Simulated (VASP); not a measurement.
A periodic (001) film of InAs (zinc blende) under biaxial in-plane strain, normal axis and ions relaxed with PBEsol. Gaps from mBJ in VASP (PAW), over mesh and path in the film cell's folded zone.

Unless said otherwise, spin-orbit coupling is left out, though it shifts the bands of the heavy elements here.

| strain (%) | gap (eV) |
|---|---|
| -1 | 0.622 |
| +0 | 0.559 |
| +1 | 0.443 |

Question: Take the slope on the side of tension and predict the gap at +2 %.

Answer: The slope is -0.116 eV per cent, which gives 0.559 + (-0.116)(+2) = 0.33 eV. The run gave 0.33 eV, +0.00 eV from the line.

The compound is InAs in the zinc blende structure.
